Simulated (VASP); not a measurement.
Given:

```
NiSi2
1.0
    0.00000     2.67882     2.67882
    2.67882     0.00000     2.67882
    2.67882     2.67882     0.00000
Si Ni
2 1
Direct
  0.25000   0.25000   0.25000
  0.75000   0.75000   0.75000
  0.00000   0.00000   0.00000
```

Calculation: LDA (Ceperley-Alder, Perdew-Zunger), VASP's LDA PAW potentials (set 64) (plane waves; VASP). Run with 480 eV cut-off, 14×14×14 Γ-centred mesh, first-order Methfessel-Paxton smearing of 0.10 eV, potentials Si Ni.

Each row applies one change to this cell, which was relaxed at other settings and keeps the small stress of the first row; at a fixed cut-off the stress holds a Pulay part, so it need not integrate to ΔE exactly. Stress is in GPa, positive when the cell is compressed.

```
change                      ΔE (meV/atom)         σxx         σyy         σzz  largest shear component, with its sign (GPa)  largest force (eV/Å)
--------------------------  -------------  ----------  ----------  ----------  --------------------------------------------  --------------------
none                                  0.0       -0.34       -0.34       -0.34                                          0.00                 0.000
isotropic strain of +0.5 %            1.8       -2.71       -2.71       -2.71                                          0.00                 0.000
isotropic strain of -0.5 %            1.1        2.20        2.20        2.20                                          0.00                 0.000
isotropic strain of +1.0 %            6.5       -4.91       -4.91       -4.91                                          0.00                 0.000
isotropic strain of -1.0 %            5.3        4.92        4.92        4.92                                          0.00                 0.000
isotropic strain of +1.5 %           13.8       -6.98       -6.98       -6.98                                          0.00                 0.000
isotropic strain of -1.5 %           12.8        7.80        7.80        7.80                                          0.00                 0.000
isotropic strain of +2.0 %           23.6       -8.92       -8.92       -8.92                                          0.00                 0.000
isotropic strain of -2.0 %           23.6       10.89       10.89       10.89                                          0.00                 0.000
isotropic strain of +2.5 %     (withheld)  (withheld)  (withheld)  (withheld)                                    (withheld)            (withheld)
isotropic strain of -2.5 %     (withheld)  (withheld)  (withheld)  (withheld)                                    (withheld)            (withheld)
isotropic strain of +3.0 %           50.6      -12.42      -12.42      -12.42                                          0.00                 0.000
isotropic strain of -3.0 %           56.4       17.97       17.97       17.97                                          0.00                 0.000
```

Q: What belongs in the gaps?

A: 
- isotropic strain of +2.5 %, ΔE (meV/atom): 36.0
- isotropic strain of +2.5 %, σxx: -10.73
- isotropic strain of +2.5 %, σyy: -10.73
- isotropic strain of +2.5 %, σzz: -10.73
- isotropic strain of +2.5 %, largest shear component, with its sign (GPa): 0.00
- isotropic strain of +2.5 %, largest force (eV/Å): 0.000
- isotropic strain of -2.5 %, ΔE (meV/atom): 38.1
- isotropic strain of -2.5 %, σxx: 14.30
- isotropic strain of -2.5 %, σyy: 14.30
- isotropic strain of -2.5 %, σzz: 14.30
- isotropic strain of -2.5 %, largest shear component, with its sign (GPa): 0.00
- isotropic strain of -2.5 %, largest force (eV/Å): 0.000

Failed runs are left out, and for metals the shear rows, which the mesh's noise covers.

The compound is NiSi2 in the fluorite structure. The run is not spin-polarised, so no magnetic state was tried.
